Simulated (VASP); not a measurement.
# ZrCuS3 (Immm) in VASP: reference runs

Aim: a first look at ZrCuS3 with PBE, on the cell as given.

All numbers are computed with VASP 6.6.1; they aren't measurements. Logs are shortened: lines on timing, memory, paths and dates and some standing lists are left out, and cuts for length are marked.

## Step 1: Starting point

Symmetry: Immm, No. 71, orthorhombic system. Conventional cell: a = 4.586 Å, b = 4.860 Å, c = 10.355 Å, α = 90.00°, β = 90.00°, γ = 90.00°. Zr (site symmetry mmm) is surrounded by 4 S at 2.25 to 2.43 Å and 2 Cu at 2.29 Å. Cu (site symmetry mmm) has 2 Zr at 2.29 Å as nearest neighbours. S (site symmetry mm2) has 1 Zr at 2.25 Å as nearest neighbours. S (site symmetry mmm) has 2 Zr at 2.43 Å as nearest neighbours.

The cell was built by a generator and needn't be a form met in nature.

## Step 2: Single point, PBE

File INCAR:

```
PREC = Accurate
ENCUT = 520
EDIFF = 1E-7
ISMEAR = -1
SIGMA = 0.05
LREAL = False
LASPH = True
NELM = 80
ALGO = Normal
ISIF = 2
LWAVE = False
LCHARG = False
GGA = PE
NBANDS = 28
```

File KPOINTS:

```
Automatic mesh
0
Gamma
  8 8 8
```

File POSCAR:

```
ZrCuS3
1.0
   -2.2927564000      2.4299969500      5.1774725400
    2.2927564000     -2.4299969500      5.1774725400
    2.2927564000      2.4299969500     -5.1774725400
Zr Cu S
1 1 3
Direct
    0.0000000000      0.0000000000      0.0000000000
    0.0000000000      0.5000000000      0.5000000000
    0.7823380200      0.7823380200      0.0000000000
    0.5000000000      0.0000000000      0.5000000000
    0.2176619800      0.2176619800      0.0000000000
```

Potentials or basis: VASP PAW PBE potentials, release 64 (Zr_sv, Cu, S).

Launch:

```bash
$ cat potpaw_PBE.64/Zr_sv/POTCAR potpaw_PBE.64/Cu/POTCAR potpaw_PBE.64/S/POTCAR > POTCAR
$ mpirun -np 1 vasp_std > vasp.out
```

OUTCAR:

```text
PREC = Accurate
   ENCUT = 520
   EDIFF = 1E-7
   ISMEAR = -1
   LREAL = False
   LASPH = True
   NELM = 80
   ISIF = 2
   GGA = PE

 ion  position               nearest neighbor table
   1  0.000  0.000  0.000-   3 2.25   5 2.25   2 2.29   2 2.29   4 2.43   4 2.43
   2  0.000  0.500  0.500-   1 2.29   1 2.29
   3  0.782  0.782  0.000-   1 2.25
   4  0.500  0.000  0.500-   1 2.43   1 2.43
   5  0.218  0.218  0.000-   1 2.25

  LATTYP: Found a body centered orthorhombic cell.
 ALAT       =     4.5855128000
 B/A-ratio  =     1.0598583216
 C/A-ratio  =     2.2581869317

  Lattice vectors:

 A1 = (  -2.2927564000,   2.4299969500,   5.1774725400)
 A2 = (   2.2927564000,  -2.4299969500,   5.1774725400)
 A3 = (   2.2927564000,   2.4299969500,  -5.1774725400)

Analysis of symmetry for initial positions (statically):
=====================================================================
 Subroutine PRICEL returns:
 Original cell was already a primitive cell.

 Routine SETGRP: Setting up the symmetry group for a
 body centered orthorhombic supercell.

 Subroutine GETGRP returns: Found  8 space group operations
 (whereof  8 operations were pure point group operations)
 out of a pool of  8 trial point group operations.

The static configuration has the point symmetry D_2h.

Analysis of symmetry for dynamics (positions and initial velocities):
=====================================================================
 Subroutine PRICEL returns:
 Original cell was already a primitive cell.

 Routine SETGRP: Setting up the symmetry group for a
 body centered orthorhombic supercell.

 Subroutine GETGRP returns: Found  8 space group operations
 (whereof  8 operations were pure point group operations)
 out of a pool of  8 trial point group operations.

The dynamic configuration has the point symmetry D_2h.

 Subroutine INISYM returns: Found  8 space group operations
 (whereof  8 operations are pure point group operations),
 and found     1 'primitive' translations

----------------------------------------------------------------------------------------

                                     Primitive cell

  volume of cell :     115.3829

  direct lattice vectors                    reciprocal lattice vectors
    -2.292756400  2.429996950  5.177472540     0.000000000  0.205761575  0.096572217
     2.292756400 -2.429996950  5.177472540     0.218078118  0.000000000  0.096572217
[... 91 lines left out ...]
   EDIFF  = 0.1E-06   stopping-criterion for ELM
   LREAL  =      F    real-space projection
   EDIFFG = 0.1E-05   stopping-criterion for IOM
   NSW    =      0    number of steps for IOM
   IBRION =     -1    ionic relax: 0-MD 1-quasi-New 2-CG
   NFREE  =      0    steps in history (QN), initial steepest desc. (CG)
   ISIF   =      2    stress and relaxation
   ISYM   =      2    0-nonsym 1-usesym 2-fastsym
   POTIM  = 0.5000    time-step for ionic-motion
   TEBEG  =    0.0;   TEEND  =   0.0 temperature during run
   PSTRESS=    0.0 pullay stress
   NELECT =      41.0000    total number of electrons
   NUPDOWN=      -1.0000    fix difference up-down
   EMIN   =  10.00;   EMAX   =-10.00  energy-range for DOS
   EFERMI =   0.00;   METHOD = LEGACY
   ISMEAR =    -1;   SIGMA  =   0.05  broadening in eV -4-tet -1-fermi 0-gaus
   EFERMI_NEDOS =   21; number of points for ismear=-14 and -15
   IALGO  =     38    algorithm
   IMIX   =      4    mixing-type and parameters
     AMIX     =   0.40;   BMIX     =  1.00
     AMIX_MAG =   1.60;   BMIX_MAG =  1.00
  volume/ion in A,a.u.               =      23.08       155.73
  Fermi-wavevector in a.u.,A,eV,Ry     =   1.159549  2.191229 18.293755  1.344553
  Thomas-Fermi vector in A             =   2.296140
   LORBIT       =      0    0 simple, 1 ext, 2 COOP (PROOUT), +10 PAW based schemes
   GGA     = PE    functional components
   LHFCALC =     F    Hartree Fock is set to
   AEXX    =    0.0000 exact exchange contribution
   IVDW    =     0    specifies the selected vdW correction
   LEPSILON=     F    determine dielectric tensor
   LRPA    =     F    only Hartree local field effects (RPA)
 non-spin polarized calculation
  energy-cutoff  :      520.00
  volume of cell :      115.38
 maximum number of plane-waves:      3141
 NGX is ok and might be reduce to    48
   NGX = 23   NGY = 23   NGZ = 23

 number of electron      40.9999998 magnetization

 Free energy of the ion-electron system (eV)
  ---------------------------------------------------
  ext. energy  EPLUGINS =         0.00000000
  ---------------------------------------------------
  free energy    TOTEN  =       -21.54309296 eV

  energy without entropy =      -21.50834903  energy(sigma->0) =      -21.52572099

 E-fermi :   3.1367     XC(G=0):  -9.2985

 val. band max:        3.1348056134   @ k =  -0.3750  -0.3750   0.2500
 cond. band min:       3.1421088391   @ k =   0.5000   0.2500   0.0000
 fundamental gap:      0.0073032257
 Fermi energy:         3.1366957752

 k-point     1 :       0.0000    0.0000    0.0000
  band No.  band energies     occupation
      1     -44.6977      2.00000
      2     -23.1235      2.00000
      3     -23.0312      2.00000
      4     -22.8852      2.00000
      5      -9.3725      2.00000
      6      -8.4290      2.00000
[... 733 lines left out ...]
     27       9.7399      0.00000
     28      10.7476      0.00000

 [... further k-points ...]

------------------------ aborting loop because EDIFF is reached ----------------------------------------

  FORCE on cell =-STRESS in cart. coord.  units (eV):
  Direction    XX          YY          ZZ          XY          YZ          ZX
  --------------------------------------------------------------------------------------
  -------------------------------------------------------------------------------------
  Total       11.9593518      2.2469975     12.1027698      0.0000000      0.0000000      0.0000000
  in kB      166.0644938     31.2012307    168.0559589      0.0000000      0.0000000      0.0000000
  external PRESSURE =     121.7738945 kB  Pullay stress =       0.0000000 kB

 VOLUME and BASIS-vectors are now :
 -----------------------------------------------------------------------------
  energy-cutoff  :      520.00
  volume of cell :      115.38
      direct lattice vectors                 reciprocal lattice vectors
    -2.292756400  2.429996950  5.177472540     0.000000000  0.205761575  0.096572217
     2.292756400 -2.429996950  5.177472540     0.218078118  0.000000000  0.096572217
     2.292756400  2.429996950 -5.177472540     0.218078118  0.205761575  0.000000000

 POSITION                                       TOTAL-FORCE (eV/Angst)
 -----------------------------------------------------------------------------------
      0.00000      0.00000      0.00000         0.000000      0.000000     -0.000000
      2.29276      0.00000      0.00000         0.000000      0.000000     -0.000000
      0.00000      0.00000      8.10107        -0.000000      0.000000     -2.505086
      0.00000      2.43000      0.00000         0.000000      0.000000     -0.000000
      0.00000      0.00000      2.25388         0.000000     -0.000000      2.505086
 -----------------------------------------------------------------------------------
    total drift:                                0.000000      0.000000      0.000000

  FREE ENERGIE OF THE ION-ELECTRON SYSTEM (eV)
  ---------------------------------------------------
  free  energy   TOTEN  =       -21.5430929552 eV

  energy  without entropy=      -21.5083490329  energy(sigma->0) =      -21.52572099
```

OSZICAR:

```text
N       E                     dE             d eps       ncg     rms          rms(c)
DAV:   1     0.390323901156E+03    0.39032E+03   -0.18344E+04  5320   0.148E+03
[... 12 lines left out ...]
DAV:  14    -0.215434216463E+02   -0.19486E-03   -0.86233E-04  8512   0.334E-01    0.153E-01
DAV:  15    -0.215431211799E+02    0.30047E-03   -0.62681E-04  7864   0.598E-01    0.669E-02
DAV:  16    -0.215431012420E+02    0.19938E-04   -0.47743E-04  8524   0.423E-01    0.256E-02
DAV:  17    -0.215430998901E+02    0.13518E-05   -0.65206E-05  6832   0.545E-02    0.215E-02
DAV:  18    -0.215430938324E+02    0.60578E-05   -0.15965E-05  7840   0.975E-02    0.115E-02
DAV:  19    -0.215430931773E+02    0.65505E-06   -0.37978E-06  8148   0.135E-02    0.285E-03
DAV:  20    -0.215430929017E+02    0.27556E-06   -0.43444E-07  6228   0.154E-02    0.149E-03
DAV:  21    -0.215430929552E+02   -0.53432E-07   -0.16743E-07  3696   0.854E-03
   1 F= -.21543093E+02 E0= -.21525721E+02  d E =-.347439E-01
```

It took 6.9 min on 1 thread of AMD EPYC 9R45 (Zen 5), shared host; peak memory 0.5 GiB.

What came out:

```
Free energy            : -21.5431 eV
Pressure               : 12.2 GPa
Largest force          : 2.505 eV/Å
Band gap on the k mesh : none (metal or under the smearing width)
```

Forces in eV/Å, atoms in the order of the input:
```
Zr   0.000  0.000  0.000
Cu   0.000  0.000  0.000
S    0.000  0.000 -2.505
S    0.000  0.000  0.000
S    0.000  0.000  2.505
```

Caveat: the run has no spin polarisation; forces of over 1 eV/Å show positions far from the minimum, so gaps and moduli don't describe the material at rest. With open d or f shells a metallic result of PBE can be an artefact of self-interaction; +U or a hybrid may open a gap.
